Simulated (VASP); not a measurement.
OSZICAR of a VASP run on WS₂ (2H layered):

File OSZICAR:
```
       N       E                     dE             d eps       ncg     rms          rms(c)
DAV:   1     0.467038369090E+03    0.46704E+03   -0.25411E+04  1120   0.136E+03
DAV:   2    -0.204339363898E+02   -0.48747E+03   -0.47774E+03  1201   0.395E+02
DAV:   3    -0.492890620580E+02   -0.28855E+02   -0.28679E+02  1245   0.918E+01
DAV:   4    -0.501292512516E+02   -0.84019E+00   -0.83729E+00  1235   0.160E+01
DAV:   5    -0.501549926187E+02   -0.25741E-01   -0.25732E-01  1263   0.280E+00    0.370E+01
DAV:   6    -0.477070539901E+02    0.24479E+01   -0.15056E+01  1166   0.222E+01    0.165E+01
DAV:   7    -0.474586198643E+02    0.24843E+00   -0.36396E+00  1138   0.895E+00    0.630E+00
DAV:   8    -0.473545135088E+02    0.10411E+00   -0.53330E-01  1353   0.433E+00    0.180E+00
DAV:   9    -0.473553331471E+02   -0.81964E-03   -0.48278E-02  1418   0.117E+00    0.903E-01
DAV:  10    -0.473541360160E+02    0.11971E-02   -0.25101E-02  1291   0.974E-01    0.281E-01
DAV:  11    -0.473538656289E+02    0.27039E-03   -0.39847E-03  1222   0.384E-01    0.144E-01
DAV:  12    -0.473538646759E+02    0.95300E-06   -0.17935E-04  1226   0.826E-02    0.616E-02
DAV:  13    -0.473538986132E+02   -0.33937E-04   -0.81176E-05  1286   0.489E-02    0.304E-02
DAV:  14    -0.473539030304E+02   -0.44172E-05   -0.11633E-05  1186   0.160E-02    0.119E-02
DAV:  15    -0.473539033567E+02   -0.32632E-06   -0.17896E-06   868   0.871E-03
   1 F= -.47353903E+02 E0= -.47353903E+02  d E =-.473539E+02
       N       E                     dE             d eps       ncg     rms          rms(c)
DAV:   1    -0.473680905340E+02   -0.14188E-01   -0.37422E-01  1099   0.536E+00    0.142E+00
DAV:   2    -0.473563632632E+02    0.11727E-01   -0.53982E-02  1199   0.162E+00    0.467E-01
DAV:   3    -0.473538865259E+02    0.24767E-02   -0.91035E-03  1288   0.438E-01    0.160E-01
DAV:   4    -0.473534960307E+02    0.39050E-03   -0.15012E-03  1174   0.247E-01    0.115E-01
DAV:   5    -0.473534594142E+02    0.36617E-04   -0.24082E-04  1302   0.931E-02    0.908E-02
DAV:   6    -0.473534270036E+02    0.32411E-04   -0.11574E-04  1287   0.544E-02    0.211E-02
DAV:   7    -0.473534220005E+02    0.50031E-05   -0.28866E-05  1174   0.369E-02    0.110E-02
DAV:   8    -0.473534220431E+02   -0.42581E-07   -0.96327E-07   790   0.755E-03
   2 F= -.47353422E+02 E0= -.47353422E+02  d E =0.481314E-03
       N       E                     dE             d eps       ncg     rms          rms(c)
DAV:   1    -0.473596906617E+02   -0.62687E-02   -0.13958E-01  1099   0.326E+00    0.877E-01
DAV:   2    -0.473552791065E+02    0.44116E-02   -0.19787E-02  1171   0.986E-01    0.285E-01
DAV:   3    -0.473543605340E+02    0.91857E-03   -0.32495E-03  1246   0.266E-01    0.962E-02
DAV:   4    -0.473542288829E+02    0.13165E-03   -0.53677E-04  1174   0.147E-01    0.722E-02
DAV:   5    -0.473542272797E+02    0.16032E-05   -0.85828E-05  1309   0.562E-02    0.553E-02
DAV:   6    -0.473542281559E+02   -0.87616E-06   -0.43548E-05  1272   0.332E-02    0.128E-02
DAV:   7    -0.473542275589E+02    0.59697E-06   -0.10635E-05  1146   0.224E-02    0.622E-03
DAV:   8    -0.473542276078E+02   -0.48894E-07   -0.34993E-07   755   0.456E-03
   3 F= -.47354228E+02 E0= -.47354228E+02  d E =-.324251E-03
       N       E                     dE             d eps       ncg     rms          rms(c)
DAV:   1    -0.473549300590E+02   -0.70250E-03   -0.26603E-02  1097   0.110E+00    0.193E-01
DAV:   2    -0.473545592617E+02    0.37080E-03   -0.22213E-03  1121   0.325E-01    0.873E-02
DAV:   3    -0.473544919866E+02    0.67275E-04   -0.15106E-04  1205   0.662E-02    0.462E-02
DAV:   4    -0.473544715570E+02    0.20430E-04   -0.42374E-05  1083   0.356E-02    0.360E-02
DAV:   5    -0.473544654944E+02    0.60626E-05   -0.95779E-06  1174   0.201E-02    0.179E-02
DAV:   6    -0.473544629117E+02    0.25826E-05   -0.50250E-06  1066   0.117E-02    0.369E-03
DAV:   7    -0.473544626814E+02    0.23030E-06   -0.66753E-07   678   0.606E-03
   4 F= -.47354463E+02 E0= -.47354463E+02  d E =-.235074E-03
       N       E                     dE             d eps       ncg     rms          rms(c)
DAV:   1    -0.473549547222E+02   -0.49181E-03   -0.23895E-02  1097   0.104E+00    0.182E-01
DAV:   2    -0.473546262962E+02    0.32843E-03   -0.19764E-03  1121   0.306E-01    0.817E-02
DAV:   3    -0.473545663894E+02    0.59907E-04   -0.13393E-04  1205   0.624E-02    0.435E-02
DAV:   4    -0.473545482214E+02    0.18168E-04   -0.37318E-05  1090   0.334E-02    0.340E-02
DAV:   5    -0.473545426161E+02    0.56053E-05   -0.86758E-06  1160   0.191E-02    0.169E-02
DAV:   6    -0.473545402154E+02    0.24007E-05   -0.44706E-06  1051   0.111E-02    0.354E-03
DAV:   7    -0.473545400146E+02    0.20075E-06   -0.58269E-07   657   0.566E-03
   5 F= -.47354540E+02 E0= -.47354540E+02  d E =-.312407E-03
       N       E                     dE             d eps       ncg     rms          rms(c)
DAV:   1    -0.473551387816E+02   -0.59857E-03   -0.19693E-02  1020   0.917E-01    0.166E-01
DAV:   2    -0.473547968966E+02    0.34188E-03   -0.25958E-03  1152   0.332E-01    0.949E-02
DAV:   3    -0.473547504231E+02    0.46474E-04   -0.12693E-04  1122   0.623E-02    0.436E-02
DAV:   4    -0.473547256757E+02    0.24747E-04   -0.65000E-05  1174   0.350E-02    0.215E-02
DAV:   5    -0.473547217158E+02    0.39599E-05   -0.84548E-06  1227   0.184E-02    0.150E-02
DAV:   6    -0.473547200398E+02    0.16760E-05   -0.22004E-06   715   0.882E-03    0.293E-03
DAV:   7    -0.473547197823E+02    0.25745E-06   -0.68934E-07   587   0.484E-03
   6 F= -.47354720E+02 E0= -.47354720E+02  d E =-.179768E-03
       N       E                     dE             d eps       ncg     rms          rms(c)
DAV:   1    -0.473590050216E+02   -0.42850E-02   -0.17678E-01  1013   0.275E+00    0.503E-01
DAV:   2    -0.473559182608E+02    0.30868E-02   -0.23412E-02  1146   0.998E-01    0.286E-01
DAV:   3    -0.473554944036E+02    0.42386E-03   -0.11671E-03  1109   0.188E-01    0.131E-01
DAV:   4    -0.473552705282E+02    0.22388E-03   -0.58334E-04  1132   0.106E-01    0.660E-02
DAV:   5    -0.473552431157E+02    0.27413E-04   -0.72724E-05  1227   0.537E-02    0.445E-02
DAV:   6    -0.473552371222E+02    0.59935E-05   -0.20164E-05  1201   0.257E-02    0.840E-03
DAV:   7    -0.473552359293E+02    0.11929E-05   -0.58661E-06   997   0.130E-02    0.245E-03
DAV:   8    -0.473552360260E+02   -0.96727E-07   -0.39468E-07   587   0.481E-03
   7 F= -.47355236E+02 E0= -.47355236E+02  d E =-.696011E-03
       N       E                     dE             d eps       ncg     rms          rms(c)
DAV:   1    -0.473711302025E+02   -0.15894E-01   -0.70417E-01  1013   0.549E+00    0.101E+00
DAV:   2    -0.473588939366E+02    0.12236E-01   -0.93583E-02  1153   0.200E+00    0.575E-01
DAV:   3    -0.473571906635E+02    0.17033E-02   -0.46913E-03  1109   0.376E-01    0.266E-01
DAV:   4    -0.473562891012E+02    0.90156E-03   -0.23450E-03  1125   0.211E-01    0.134E-01
DAV:   5    -0.473561841302E+02    0.10497E-03   -0.29677E-04  1212   0.108E-01    0.894E-02
DAV:   6    -0.473561693101E+02    0.14820E-04   -0.78123E-05  1264   0.510E-02    0.177E-02
DAV:   7    -0.473561658130E+02    0.34971E-05   -0.24533E-05  1118   0.254E-02    0.502E-03
DAV:   8    -0.473561661619E+02   -0.34889E-06   -0.13042E-06   792   0.747E-03
   8 F= -.47356166E+02 E0= -.47356166E+02  d E =-.162615E-02
       N       E                     dE             d eps       ncg     rms          rms(c)
DAV:   1    -0.474167176554E+02   -0.60552E-01   -0.27950E+00  1013   0.109E+01    0.206E+00
DAV:   2    -0.473687568309E+02    0.47961E-01   -0.37511E-01  1169   0.400E+00    0.116E+00
DAV:   3    -0.473617460874E+02    0.70107E-02   -0.19524E-02  1125   0.756E-01    0.537E-01
DAV:   4    -0.473581094496E+02    0.36366E-02   -0.91248E-03  1101   0.422E-01    0.286E-01
DAV:   5    -0.473577131949E+02    0.39625E-03   -0.10972E-03  1164   0.203E-01    0.175E-01
DAV:   6    -0.473576730115E+02    0.40183E-04   -0.26874E-04  1272   0.956E-02    0.367E-02
DAV:   7    -0.473576608638E+02    0.12148E-04   -0.10377E-04  1118   0.509E-02    0.947E-03
DAV:   8    -0.473576626748E+02   -0.18111E-05   -0.61611E-06  1121   0.145E-02    0.908E-03
DAV:   9    -0.473576638031E+02   -0.11283E-05   -0.12542E-06   752   0.653E-03    0.159E-03
DAV:  10    -0.473576637891E+02    0.14015E-07   -0.14209E-07   580   0.247E-03
   9 F= -.47357664E+02 E0= -.47357664E+02  d E =-.312377E-02
```

Question: Which electronic solver shows in the log?

Answer: It is blocked Davidson (ALGO = Normal, or the opening steps of other solvers). The INCAR had ALGO = Normal.

Question: Can the final energy be trusted as converged?

Answer: Only in part. Each electronic loop converged and the run met its force threshold, but the energy was still falling, by more at each of the last ionic steps, so the cell hasn't settled at a minimum. It stopped with EDIFF = 1E-6, NELM = 100, NSW = 60 and EDIFFG = -0.02 after 9 ionic steps (PBE GGA, plane waves, VASP's PBE PAW potentials (set 64)). Energy and stress use the plane-wave basis of the starting cell. Without a dispersion term in the relaxation, distances and binding between the weakly bound layers, chains or molecules are unreliable, and so is what depends on them.

The compound is WS2 in the 2H layered structure. This run relaxes it. Symmetry was kept, so distortions that lower it aren't found. The start is the result of an earlier pass.
